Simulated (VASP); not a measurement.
# GaP in VASP: further runs, part 2 of 2

VASP 6.6.1. The steps go on from the part before.

**4. Single point, PBEsol**

INCAR

```
PREC = Accurate ; ENCUT = 400
EDIFF = 1E-6 ; ISMEAR = -1
SIGMA = 0.05 ; LREAL = False
LASPH = True ; NELM = 120
ALGO = Normal ; ISIF = 2
LWAVE = False ; LCHARG = True
GGA = PS ; LELF = True
LVHAR = True ; NBANDS = 26
GGA_COMPAT = False
```

KPOINTS

```
Automatic mesh
0
Gamma
  6 4 6
```

POSCAR

```
GaP
1.0
    2.7192440000     -2.7192440000      0.0000000000
    0.0000000000      0.0000000000      5.4384880000
   -2.7201541001     -2.7201541001      0.0000000000
Ga P
2 2
Direct
    1.0000000000      0.0000319000      0.0000000000
    0.5000000000      0.5000319000      0.5000000000
    0.0000000000      0.2499681000      0.5000000000
    0.5000000000      0.7499681000      0.0000000000
```

Potentials or basis: VASP PAW PBE potentials, release 64 (Ga_d, P).

Started as:

```sh
$ cat potpaw_PBE.64/Ga_d/POTCAR potpaw_PBE.64/P/POTCAR > POTCAR
$ mpirun -np 1 vasp_std > vasp.out
```

OUTCAR:

```text
PREC = Accurate
   ENCUT = 400
   EDIFF = 1E-6
   ISMEAR = -1
   LREAL = False
   LASPH = True
   NELM = 120
   ISIF = 2
   GGA = PS

 ion  position               nearest neighbor table
   1  0.000  0.000  0.000-   4 2.36   4 2.36   3 2.36   3 2.36
   2  0.500  0.500  0.500-   3 2.36   3 2.36   4 2.36   4 2.36
   3  0.000  0.250  0.500-   2 2.36   2 2.36   1 2.36   1 2.36
   4  0.500  0.750  0.000-   1 2.36   1 2.36   2 2.36   2 2.36

  LATTYP: Found a simple orthorhombic cell.
 ALAT       =     3.8455917442
 B/A-ratio  =     1.0003346886
 C/A-ratio  =     1.4142135624

  Lattice vectors:

 A1 = (  -2.7192440000,   2.7192440000,   0.0000000000)
 A2 = (  -2.7201541001,  -2.7201541001,   0.0000000000)
 A3 = (   0.0000000000,   0.0000000000,   5.4384880000)

Analysis of symmetry for initial positions (statically):
=====================================================================
 Subroutine PRICEL returns following result:

  LATTYP: Found a body centered orthorhombic cell.
 ALAT       =     3.8455917442
 B/A-ratio  =     1.0003346886
 C/A-ratio  =     1.4142135624

  Lattice vectors:

 A1 = (  -0.0004550500,  -2.7196990501,   2.7192440000)
 A2 = (   0.0004550500,   2.7196990501,   2.7192440000)
 A3 = (  -2.7196990501,  -0.0004550500,  -2.7192440000)

   2 primitive cells build up your supercell.

 Routine SETGRP: Setting up the symmetry group for a
 simple orthorhombic supercell.

 Subroutine GETGRP returns: Found  4 space group operations
 (whereof  4 operations were pure point group operations)
 out of a pool of  8 trial point group operations.

The static configuration has the point symmetry C_2v.

Analysis of symmetry for dynamics (positions and initial velocities):
[... 135 lines left out ...]
   NUPDOWN=      -1.0000    fix difference up-down
   EMIN   =  10.00;   EMAX   =-10.00  energy-range for DOS
   EFERMI =   0.00;   METHOD = LEGACY
   ISMEAR =    -1;   SIGMA  =   0.05  broadening in eV -4-tet -1-fermi 0-gaus
   EFERMI_NEDOS =   21; number of points for ismear=-14 and -15
   IALGO  =     38    algorithm
   IMIX   =      4    mixing-type and parameters
     AMIX     =   0.40;   BMIX     =  1.00
     AMIX_MAG =   1.60;   BMIX_MAG =  1.00
  volume/ion in A,a.u.               =      20.11       135.73
  Fermi-wavevector in a.u.,A,eV,Ry     =   1.252158  2.366235 21.332561  1.567899
  Thomas-Fermi vector in A             =   2.386071
   LORBIT       =      0    0 simple, 1 ext, 2 COOP (PROOUT), +10 PAW based schemes
   GGA     = PS    functional components
   LHFCALC =     F    Hartree Fock is set to
   AEXX    =    0.0000 exact exchange contribution
   IVDW    =     0    specifies the selected vdW correction
   LEPSILON=     F    determine dielectric tensor
   LRPA    =     F    only Hartree local field effects (RPA)
 non-spin polarized calculation
  energy-cutoff  :      400.00
  volume of cell :       80.45
 maximum number of plane-waves:      1484
 NGX is ok and might be reduce to    28
   NGX = 13   NGY = 17   NGZ = 13

 number of electron      36.0000015 magnetization

 Free energy of the ion-electron system (eV)
  ---------------------------------------------------
  ext. energy  EPLUGINS =         0.00000000
  ---------------------------------------------------
  free energy    TOTEN  =       -19.83297147 eV

  energy without entropy =      -19.83297144  energy(sigma->0) =      -19.83297146

 E-fermi :   5.3731     XC(G=0): -10.0493

 val. band max:        4.6359299773   @ k =   0.0000   0.0000   0.0000
 cond. band min:       6.1359072944   @ k =   0.0000   0.0000   0.0000
 fundamental gap:      1.4999773170
 Fermi energy:         5.3731185232

 k-point     1 :       0.0000    0.0000    0.0000
  band No.  band energies     occupation
      1     -10.0379      2.00000
      2      -9.9175      2.00000
      3      -9.9175      2.00000
      4      -9.9168      2.00000
      5      -9.8529      2.00000
      6      -9.8503      2.00000
[... 685 lines left out ...]
     25      12.8510      0.00000
     26      12.8510      0.00000

 [... further k-points ...]

------------------------ aborting loop because EDIFF is reached ----------------------------------------

  FORCE on cell =-STRESS in cart. coord.  units (eV):
  Direction    XX          YY          ZZ          XY          YZ          ZX
  --------------------------------------------------------------------------------------
  -------------------------------------------------------------------------------------
  Total       -0.1423883     -0.1423883     -0.2152781     -0.0100189      0.0000000      0.0000000
  in kB       -2.8355361     -2.8355361     -4.2870702     -0.1995166      0.0000000      0.0000000
  external PRESSURE =      -3.3193808 kB  Pullay stress =       0.0000000 kB

 VOLUME and BASIS-vectors are now :
 -----------------------------------------------------------------------------
  energy-cutoff  :      400.00
  volume of cell :       80.45
      direct lattice vectors                 reciprocal lattice vectors
     2.719244000 -2.719244000  0.000000000     0.183874636 -0.183874636  0.000000000
     0.000000000  0.000000000  5.438488000     0.000000000  0.000000000  0.183874636
    -2.720154100 -2.720154100  0.000000000    -0.183813116 -0.183813116  0.000000000

 POSITION                                       TOTAL-FORCE (eV/Angst)
 -----------------------------------------------------------------------------------
      0.00000      0.00000      0.00017        -0.000000      0.000000     -0.000911
     -0.00046     -2.71970      2.71942        -0.000000      0.000000     -0.000911
     -1.36008     -1.36008      1.35945         0.000000     -0.000000      0.000911
      1.35962     -1.35962      4.07869         0.000000     -0.000000      0.000911
 -----------------------------------------------------------------------------------
    total drift:                               -0.000001     -0.000001     -0.000002

  FREE ENERGIE OF THE ION-ELECTRON SYSTEM (eV)
  ---------------------------------------------------
  free  energy   TOTEN  =       -19.8329714726 eV

  energy  without entropy=      -19.8329714429  energy(sigma->0) =      -19.83297146
```

Run time: 27 s. Hardware: 1 thread of Intel Xeon 6975P-C (Granite Rapids), shared host; peak memory 0.2 GiB.

What came out:

```yaml
Free_energy: -19.8330 eV
Pressure: -0.3 GPa
Band_gap_on_the_k_mesh: 1.50 eV
```

Stress tensor (GPa, compression positive):
```
-0.28 -0.02  0.00
-0.02 -0.28  0.00
 0.00  0.00 -0.43
```

Caveat: the PAW data sets were made with another functional, which shifts forces and pressure a little. A k mesh can miss the band edges.

**5. The runs side by side**

```tsv
level	cell	k mesh	cutoff (eV)	gap on the mesh (eV)	pressure (GPa)
r2SCAN	a = 3.846, b = 5.438, c = 3.847 Å, 4 atoms	4 × 3 × 4	440	1.89	0.6
PBEsol	a = 3.846, b = 5.438 Å, 4 atoms	6 × 4 × 6	400	1.50	-0.3
PBEsol	a = 3.846, b = 5.438, c = 3.847 Å, 4 atoms	6 × 4 × 6	400	1.50	-0.3
```

Alike in all rows: task single point; potentials or basis VASP PAW PBE potentials, release 64 (Ga_d, P); no spin polarisation; smearing fermi-dirac 0.05 eV.

On the cell as given the gap runs from 1.50 eV (PBEsol) to 1.89 eV (r2SCAN); the meshes differ, which moves gaps too. The pressure there spans -0.3 GPa (PBEsol) to 0.6 GPa (r2SCAN); a positive pressure means that this level wants a larger cell, a negative one a smaller.

Caveats: the PAW data sets were made with another functional, which shifts forces and pressure a little.

Absolute energies hang on the potentials; compare differences alone.
